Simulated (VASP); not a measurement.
Here is the system, a strongly expanded cell of trigonal tellurium, with its helical chains much further apart than in the real crystal:

```xyz
3
Lattice="3.2426 -5.6163 0.0000 3.2426 5.6163 0.0000 0.0000 0.0000 5.8088" Properties=species:S:1:pos:R:3 pbc="T T T"
Te     0.5824     1.0087     3.8725
Te     5.3204     0.0000     0.0000
Te     0.5824    -1.0087     1.9363
```

Calculation: RPBE GGA, VASP's PBE PAW potentials (set 64) (plane waves; VASP). Run with 520 eV cut-off, 4×4×4 Γ-centred mesh, Gaussian smearing of 0.050 eV, potentials Te.

**Question.** The ions and cell shape at fixed volume are relaxed. Which structure does the run end with?

**Answer.** 
```xyz
3
Lattice="3.2602 -5.6469 0.0000 3.2602 5.6469 0.0000 0.0000 0.0000 5.7461" Properties=species:S:1:pos:R:3 pbc="T T T"
Te     0.5767     0.9988     3.8307
Te     5.3671     0.0000     0.0000
Te     0.5767    -0.9988     1.9154
```
Space group P3_121 (152), at a tolerance of 0.03 Å.

**Question.** How much energy does the relaxation gain?

**Answer.** The energy (σ→0) changes by -3.4 meV/atom, in 6 ionic steps.

```json
[
 {"step": "1", "E(σ→0) (eV)": "-8.4738", "max force (eV/Å)": "0.281", "pressure (GPa)": "-0.49", "volume (Å³)": "211.57"},
 {"step": "2", "E(σ→0) (eV)": "-8.4828", "max force (eV/Å)": "0.077", "pressure (GPa)": "-0.15", "volume (Å³)": "211.57"},
 {"step": "3", "E(σ→0) (eV)": "-8.4837", "max force (eV/Å)": "0.007", "pressure (GPa)": "-0.01", "volume (Å³)": "211.57"},
 {"step": "4", "E(σ→0) (eV)": "-8.4837", "max force (eV/Å)": "0.013", "pressure (GPa)": "0.00", "volume (Å³)": "211.57"},
 {"step": "5", "E(σ→0) (eV)": "-8.4838", "max force (eV/Å)": "0.009", "pressure (GPa)": "0.00", "volume (Å³)": "211.57"},
 {"step": "6", "E(σ→0) (eV)": "-8.4839", "max force (eV/Å)": "0.000", "pressure (GPa)": "0.01", "volume (Å³)": "211.57"}
]
```

The compound is Te in the trig structure. This cell is one point of a volume scan, at 1.03 of the reference volume. That reference is itself far larger than the volume of real tellurium, so the result describes nearly separate chains, not the crystal as found in nature. Symmetry was kept, so distortions that lower it aren't found.
